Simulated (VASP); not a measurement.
Method: PBEsol GGA, VASP's PBE PAW potentials (set 64) (plane waves; VASP 6.6.1).

The input files of a VASP run:

File KPOINTS:
```
Regular mesh
0
G
12 12 3
```

**POSCAR**
```
TaS2
1.0
  3.2925318464  -0.0000000188   0.0000000000
 -1.6462664555   2.8514163169   0.0000000000
  0.0000000000   0.0000000000  12.3722825312
Ta S
2 4
Direct
  0.3333330000   0.6666670000   0.2500000000
  0.6666670000   0.3333330000   0.7500000000
  0.3333330000   0.6666670000   0.6237565421
  0.6666670000   0.3333330000   0.1237565421
  0.6666670000   0.3333330000   0.3762434579
  0.3333330000   0.6666670000   0.8762434579
```

**INCAR**
```
# general
SYSTEM  = TaS2
PREC    = Accurate
ENCUT   = 400
LREAL   = .False.
LASPH   = .True.

# electronic loop
EDIFF   = 1E-7
NELM    = 100
ALGO    = Normal
LMAXMIX = 6

# smearing
ISMEAR  = -5

# functional
GGA     = PS

# ions
ISIF    = 2

# output
LWAVE   = .False.
LCHARG  = .True.
LORBIT  = 11
NEDOS   = 601

# other
LEFG    = .True.
```

POTCAR, in this order: Ta_pv S (PBE.64 set). Program: vasp_std.

Output

File OSZICAR:
```
       N       E                     dE             d eps       ncg     rms          rms(c)
DAV:   1     0.310967953444E+03    0.31097E+03   -0.20935E+04  2204   0.131E+03
DAV:   2    -0.322337105710E+02   -0.34320E+03   -0.33629E+03  2507   0.338E+02
DAV:   3    -0.516319359098E+02   -0.19398E+02   -0.19122E+02  2531   0.753E+01
DAV:   4    -0.520958271091E+02   -0.46389E+00   -0.46210E+00  2520   0.122E+01
DAV:   5    -0.521070355368E+02   -0.11208E-01   -0.11209E-01  2616   0.187E+00    0.288E+01
DAV:   6    -0.495444988803E+02    0.25625E+01   -0.11943E+01  2345   0.182E+01    0.151E+01
DAV:   7    -0.493003870584E+02    0.24411E+00   -0.20962E+00  2472   0.701E+00    0.402E+00
DAV:   8    -0.492783085869E+02    0.22078E-01   -0.32592E-01  2564   0.309E+00    0.140E+00
DAV:   9    -0.492745978965E+02    0.37107E-02   -0.21603E-02  2638   0.780E-01    0.786E-01
DAV:  10    -0.492725953788E+02    0.20025E-02   -0.17433E-02  2560   0.739E-01    0.185E-01
DAV:  11    -0.492725028507E+02    0.92528E-04   -0.26641E-03  2444   0.269E-01    0.620E-02
DAV:  12    -0.492725106544E+02   -0.78037E-05   -0.19592E-04  2364   0.899E-02    0.251E-02
DAV:  13    -0.492725224707E+02   -0.11816E-04   -0.17487E-05  2467   0.242E-02    0.257E-02
DAV:  14    -0.492725246360E+02   -0.21653E-05   -0.35929E-06  2303   0.895E-03    0.305E-03
DAV:  15    -0.492725248617E+02   -0.22567E-06   -0.36620E-07  2088   0.317E-03    0.700E-04
DAV:  16    -0.492725249581E+02   -0.96399E-07   -0.93924E-08  1410   0.165E-03
   1 F= -.49272525E+02 E0= -.49272525E+02  d E =0.000000E+00
```

### OUTCAR
```
------------------------ aborting loop because EDIFF is reached ----------------------------------------
  FORCE on cell =-STRESS in cart. coord.  units (eV):
  Direction    XX          YY          ZZ          XY          YZ          ZX
  --------------------------------------------------------------------------------------
  Total        0.0709541      0.0709541     -0.1243465     -0.0000000     -0.0000000      0.0000000
  in kB        0.9786954      0.9786954     -1.7151568     -0.0000002     -0.0000000      0.0000000
  external PRESSURE =       0.0807447 kB  Pullay stress =       0.0000000 kB
  volume of cell :      116.16
      direct lattice vectors                 reciprocal lattice vectors
     3.292531846 -0.000000019  0.000000000     0.303717640  0.175351512  0.000000000
    -1.646266455  2.851416317  0.000000000     0.000000002  0.350702911  0.000000000
     0.000000000  0.000000000 12.372282531     0.000000000  0.000000000  0.080825830
  FREE ENERGIE OF THE ION-ELECTRON SYSTEM (eV)
  ---------------------------------------------------
  free  energy   TOTEN  =       -49.2725249581 eV

  energy  without entropy=      -49.2725249581  energy(sigma->0) =      -49.27252496

 total charge

# of ion       s       p       d       tot
------------------------------------------
    1        0.302   6.224   2.335   8.861
    2        0.302   6.224   2.335   8.861
    3        1.347   2.364   0.000   3.711
    4        1.347   2.364   0.000   3.711
    5        1.347   2.364   0.000   3.711
    6        1.347   2.364   0.000   3.711
--------------------------------------------------
tot          5.992  21.903   4.669  32.564

 Electric field gradients after diagonalization (V/A^2)
 (convention: |V_zz| > |V_xx| > |V_yy|)
----------------------------------------------------------------------
 ion       V_xx      V_yy      V_zz     asymmetry (V_yy - V_xx)/ V_zz
----------------------------------------------------------------------
   1      77.539    77.526  -155.065       0.000
   2      77.539    77.526  -155.065       0.000
   3      17.801    17.800   -35.601       0.000
   4      17.801    17.800   -35.601       0.000
   5      17.801    17.800   -35.601       0.000
   6      17.801    17.800   -35.601       0.000
```
(Selected blocks of OUTCAR.)

Without a dispersion term in the relaxation, distances and binding between the weakly bound layers, chains or molecules are unreliable, and so is what depends on them. For a metal the tetrahedron method with Blöchl corrections gives inexact stress and forces.

The structure was generated: TaS2 was put into the 2H-MoS2 type (P6_3/mmc), which need not be its known phase. It was relaxed first, which changed the volume by +6 %.
